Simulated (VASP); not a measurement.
Method: r2SCAN meta-GGA, VASP's PBE PAW potentials (set 64) (plane waves; VASP).

The input files of a VASP run:

File POSCAR:
```
ZrS2
1
    1.8201926153    -3.1526661111     0.0000000000
    1.8201926153     3.1526661111    -0.0000000000
   -0.0000000000     0.0000000000     5.7987959361
Zr S
1 2
Direct
  0.0000000000   0.0000000000   0.0000000000
  0.3333330000   0.6666670000   0.2492741296
  0.6666670000   0.3333330000   0.7507258704
```

### KPOINTS
```
kpoints
0
gamma
 6 6 4
```

### INCAR
```
# general
SYSTEM =ZrS2
PREC   =Accurate
ENCUT  =400
LREAL  =.False.
LASPH  =.True.   # aspherical one-centre terms

# electronic loop
EDIFF  =1E-6   # SCF stop (eV)
NELM   =100
ALGO   =Normal   # blocked Davidson
LMAXMIX=4   # l cut-off of mixed one-centre charges
LMIXTAU=.True.

# smearing
ISMEAR =0   # Gaussian
SIGMA  =0.05   # width (eV)

# functional
METAGGA=R2SCAN

# ions
IBRION =2   # conjugate gradients
NSW    =60   # most ionic steps
ISIF   =3
EDIFFG =-0.02

# output
LWAVE  =.False.
LCHARG =.False.
```

POTCAR, in this order: Zr_sv S (PBE.64 set). Program: vasp_std.

What VASP printed:

**OSZICAR**
```
...
DAV:   6    -0.441445675248E+02   -0.16330E-03   -0.28949E-04   768   0.188E-01    0.226E-02
DAV:   7    -0.441445358753E+02    0.31650E-04   -0.20503E-04   984   0.140E-01    0.764E-03
DAV:   8    -0.441445609223E+02   -0.25047E-04   -0.85015E-06  1032   0.231E-02    0.679E-03
DAV:   9    -0.441445665646E+02   -0.56422E-05   -0.52155E-07   400   0.644E-03    0.781E-03
DAV:  10    -0.441445806435E+02   -0.14079E-04   -0.36624E-06   656   0.175E-02    0.304E-03
DAV:  11    -0.441445808067E+02   -0.16319E-06   -0.40533E-07   384   0.614E-03
   5 F= -.44144581E+02 E0= -.44144581E+02  d E =-.657741E-02
       N       E                     dE             d eps       ncg     rms          rms(c)
DAV:   1    -0.441536503138E+02   -0.90697E-02   -0.60666E-01   768   0.578E+00    0.656E-01
DAV:   2    -0.441479932445E+02    0.56571E-02   -0.34445E-02   888   0.148E+00    0.325E-01
DAV:   3    -0.441475371233E+02    0.45612E-03   -0.34550E-03   984   0.439E-01    0.208E-01
DAV:   4    -0.441470375770E+02    0.49955E-03   -0.14489E-03  1104   0.281E-01    0.731E-02
DAV:   5    -0.441473031934E+02   -0.26562E-03   -0.85706E-04   840   0.268E-01    0.503E-02
DAV:   6    -0.441471637337E+02    0.13946E-03   -0.50375E-04   768   0.222E-01    0.203E-02
DAV:   7    -0.441474257348E+02   -0.26200E-03   -0.18084E-04   768   0.132E-01    0.661E-03
DAV:   8    -0.441473987885E+02    0.26946E-04   -0.13097E-05   832   0.361E-02    0.377E-03
DAV:   9    -0.441474214454E+02   -0.22657E-04   -0.38497E-06   768   0.227E-02    0.254E-03
DAV:  10    -0.441474139114E+02    0.75339E-05   -0.14749E-06   584   0.136E-02    0.846E-04
DAV:  11    -0.441474192262E+02   -0.53148E-05   -0.29981E-07   384   0.595E-03    0.382E-04
DAV:  12    -0.441474173244E+02    0.19018E-05   -0.55590E-08   384   0.214E-03    0.131E-04
DAV:  13    -0.441474175872E+02   -0.26278E-06   -0.12145E-08   384   0.674E-04
   6 F= -.44147418E+02 E0= -.44147418E+02  d E =-.283678E-02
       N       E                     dE             d eps       ncg     rms          rms(c)
DAV:   1    -0.442050896712E+02   -0.57672E-01   -0.53921E+00   768   0.172E+01    0.204E+00
DAV:   2    -0.441569119623E+02    0.48178E-01   -0.31678E-01   888   0.443E+00    0.100E+00
DAV:   3    -0.441529040868E+02    0.40079E-02   -0.28164E-02   984   0.126E+00    0.660E-01
DAV:   4    -0.441485634010E+02    0.43407E-02   -0.13275E-02  1120   0.844E-01    0.202E-01
DAV:   5    -0.441499061650E+02   -0.13428E-02   -0.74058E-03   840   0.802E-01    0.139E-01
DAV:   6    -0.441495927917E+02    0.31337E-03   -0.46838E-03   768   0.683E-01    0.566E-02
DAV:   7    -0.441516596831E+02   -0.20669E-02   -0.15724E-03   768   0.387E-01    0.199E-02
DAV:   8    -0.441515504989E+02    0.10918E-03   -0.10869E-04   848   0.102E-01    0.107E-02
DAV:   9    -0.441516457500E+02   -0.95251E-04   -0.36807E-05   816   0.706E-02    0.776E-03
DAV:  10    -0.441516281125E+02    0.17638E-04   -0.17126E-05   784   0.451E-02    0.293E-03
DAV:  11    -0.441516494968E+02   -0.21384E-04   -0.24976E-06   800   0.186E-02    0.818E-04
DAV:  12    -0.441516462239E+02    0.32730E-05   -0.33974E-07   384   0.597E-03    0.304E-04
DAV:  13    -0.441516463780E+02   -0.15411E-06   -0.69702E-08   384   0.201E-03
   7 F= -.44151646E+02 E0= -.44151646E+02  d E =-.706557E-02
       N       E                     dE             d eps       ncg     rms          rms(c)
DAV:   1    -0.441551933874E+02   -0.35472E-02   -0.32379E-01   768   0.419E+00    0.478E-01
DAV:   2    -0.441521334479E+02    0.30599E-02   -0.18230E-02   888   0.107E+00    0.233E-01
DAV:   3    -0.441519189245E+02    0.21452E-03   -0.18923E-03   960   0.324E-01    0.153E-01
DAV:   4    -0.441516173501E+02    0.30157E-03   -0.79699E-04  1112   0.208E-01    0.542E-02
DAV:   5    -0.441517916520E+02   -0.17430E-03   -0.47947E-04   840   0.201E-01    0.369E-02
DAV:   6    -0.441516773886E+02    0.11426E-03   -0.28280E-04   768   0.167E-01    0.149E-02
DAV:   7    -0.441518498456E+02   -0.17246E-03   -0.10452E-04   768   0.100E-01    0.481E-03
DAV:   8    -0.441518305525E+02    0.19293E-04   -0.69922E-06   840   0.268E-02    0.267E-03
DAV:   9    -0.441518465225E+02   -0.15970E-04   -0.20878E-06   640   0.174E-02    0.184E-03
DAV:  10    -0.441518409049E+02    0.56175E-05   -0.84945E-07   432   0.974E-03    0.660E-04
DAV:  11    -0.441518441318E+02   -0.32269E-05   -0.19137E-07   384   0.390E-03    0.237E-04
DAV:  12    -0.441518436560E+02    0.47582E-06   -0.40650E-08   384   0.148E-03
   8 F= -.44151844E+02 E0= -.44151844E+02  d E =-.726285E-02
       N       E                     dE             d eps       ncg     rms          rms(c)
DAV:   1    -0.441851336249E+02   -0.33289E-01   -0.15810E+00   816   0.113E+01    0.168E+00
DAV:   2    -0.441574564596E+02    0.27677E-01   -0.11348E-01   872   0.316E+00    0.731E-01
DAV:   3    -0.441498466801E+02    0.76098E-02   -0.29273E-02   992   0.131E+00    0.242E-01
DAV:   4    -0.441499236621E+02   -0.76982E-04   -0.43259E-03  1064   0.593E-01    0.162E-01
DAV:   5    -0.441448092101E+02    0.51145E-02   -0.84869E-03   848   0.815E-01    0.909E-02
DAV:   6    -0.441509964281E+02   -0.61872E-02   -0.26102E-03   768   0.534E-01    0.658E-02
DAV:   7    -0.441511125391E+02   -0.11611E-03   -0.19508E-04  1192   0.110E-01    0.196E-02
DAV:   8    -0.441510045922E+02    0.10795E-03   -0.13457E-04   784   0.140E-01    0.193E-02
DAV:   9    -0.441511379851E+02   -0.13339E-03   -0.85850E-05   784   0.121E-01    0.637E-03
DAV:  10    -0.441511489600E+02   -0.10975E-04   -0.56060E-06   880   0.263E-02    0.364E-03
DAV:  11    -0.441511477068E+02    0.12532E-05   -0.63772E-07   392   0.689E-03    0.182E-03
DAV:  12    -0.441511493938E+02   -0.16870E-05   -0.29285E-07   384   0.529E-03    0.839E-04
DAV:  13    -0.441511487603E+02    0.63353E-06   -0.10902E-07   384   0.298E-03
   9 F= -.44151149E+02 E0= -.44151149E+02  d E =0.694896E-03
       N       E                     dE             d eps       ncg     rms          rms(c)
DAV:   1    -0.441647841783E+02   -0.13635E-01   -0.55480E-01   816   0.669E+00    0.101E+00
DAV:   2    -0.441546080597E+02    0.10176E-01   -0.37587E-02   864   0.184E+00    0.425E-01
DAV:   3    -0.441520421268E+02    0.25659E-02   -0.11216E-02   968   0.807E-01    0.156E-01
DAV:   4    -0.441519581047E+02    0.84022E-04   -0.16806E-03  1064   0.369E-01    0.965E-02
DAV:   5    -0.441515586389E+02    0.39947E-03   -0.23851E-03   888   0.428E-01    0.678E-02
DAV:   6    -0.441524089574E+02   -0.85032E-03   -0.92143E-04   768   0.314E-01    0.386E-02
DAV:   7    -0.441524507307E+02   -0.41773E-04   -0.17831E-04  1064   0.124E-01    0.136E-02
DAV:   8    -0.441524711847E+02   -0.20454E-04   -0.38109E-05   792   0.742E-02    0.732E-03
DAV:   9    -0.441524807514E+02   -0.95667E-05   -0.14303E-05   776   0.510E-02    0.492E-03
DAV:  10    -0.441524861630E+02   -0.54116E-05   -0.13670E-06   648   0.158E-02    0.228E-03
DAV:  11    -0.441524867708E+02   -0.60775E-06   -0.34217E-07   384   0.666E-03
  10 F= -.44152487E+02 E0= -.44152487E+02  d E =-.643115E-03
       N       E                     dE             d eps       ncg     rms          rms(c)
DAV:   1    -0.441526002863E+02   -0.11412E-03   -0.76406E-03   776   0.705E-01    0.722E-02
DAV:   2    -0.441525583221E+02    0.41964E-04   -0.43501E-04   928   0.172E-01    0.334E-02
DAV:   3    -0.441525360265E+02    0.22296E-04   -0.53778E-05   992   0.622E-02    0.180E-02
DAV:   4    -0.441525518601E+02   -0.15834E-04   -0.12745E-05  1064   0.300E-02    0.114E-02
DAV:   5    -0.441525364094E+02    0.15451E-04   -0.50066E-06   840   0.187E-02    0.695E-03
DAV:   6    -0.441525568863E+02   -0.20477E-04   -0.30474E-06   752   0.184E-02    0.279E-03
DAV:   7    -0.441525407988E+02    0.16087E-04   -0.23261E-06   664   0.145E-02    0.705E-04
DAV:   8    -0.441525438666E+02   -0.30677E-05   -0.20810E-07   384   0.422E-03    0.580E-04
DAV:   9    -0.441525429449E+02    0.92167E-06   -0.49146E-08   384   0.181E-03
  11 F= -.44152543E+02 E0= -.44152543E+02  d E =-.561741E-04
```

OUTCAR:
```
------------------------ aborting loop because EDIFF is reached ----------------------------------------
  FORCE on cell =-STRESS in cart. coord.  units (eV):
  Direction    XX          YY          ZZ          XY          YZ          ZX
  --------------------------------------------------------------------------------------
  Total       -0.0032174     -0.0032174     -0.0141809      0.0000000     -0.0000000      0.0000000
  in kB       -0.0723364     -0.0723364     -0.3188265      0.0000000     -0.0000000      0.0000000
  external PRESSURE =      -0.1544998 kB  Pullay stress =       0.0000000 kB
  volume of cell :       71.26
      direct lattice vectors                 reciprocal lattice vectors
     1.845262030 -3.196087612 -0.000000000     0.270964227 -0.156441268 -0.000000000
     1.845262030  3.196087612 -0.000000000     0.270964227  0.156441268  0.000000000
    -0.000000000 -0.000000000  6.041615201     0.000000000 -0.000000000  0.165518651
 POSITION                                       TOTAL-FORCE (eV/Angst)
 -----------------------------------------------------------------------------------
     -0.00000     -0.00000      0.00000        -0.000000     -0.000000      0.000000
      1.84526      1.06536      1.43702        -0.000000      0.000000     -0.013176
      1.84526     -1.06536      4.60460         0.000000     -0.000000      0.013176
 -----------------------------------------------------------------------------------
    total drift:                               -0.000000     -0.000000      0.000000
  FREE ENERGIE OF THE ION-ELECTRON SYSTEM (eV)
  ---------------------------------------------------
  free  energy   TOTEN  =       -44.1525429449 eV

  energy  without entropy=      -44.1525429449  energy(sigma->0) =      -44.15254294

 reached required accuracy - stopping structural energy minimisation
```
(Selected blocks of OUTCAR.)

CONTCAR:
```
ZrS2
   1.00000000000000
     1.8452620297938913   -3.1960876116108277   -0.0000000000000000
     1.8452620297938913    3.1960876116108277   -0.0000000000000000
    -0.0000000000000000   -0.0000000000000001    6.0416152014247544
  Zr              S
     1     2
Direct
     0.0000000000000000    0.0000000000000000    0.0000000000000000
     0.3333330000000032    0.6666669999999968    0.2378530909468825
     0.6666669999999968    0.3333330000000032    0.7621469090531175
```

Energy and stress use the plane-wave basis of the starting cell.

The compound is ZrS2 in the 1T layered structure. This run relaxes it. Symmetry was kept, so distortions that lower it aren't found. The start is the result of an earlier pass.
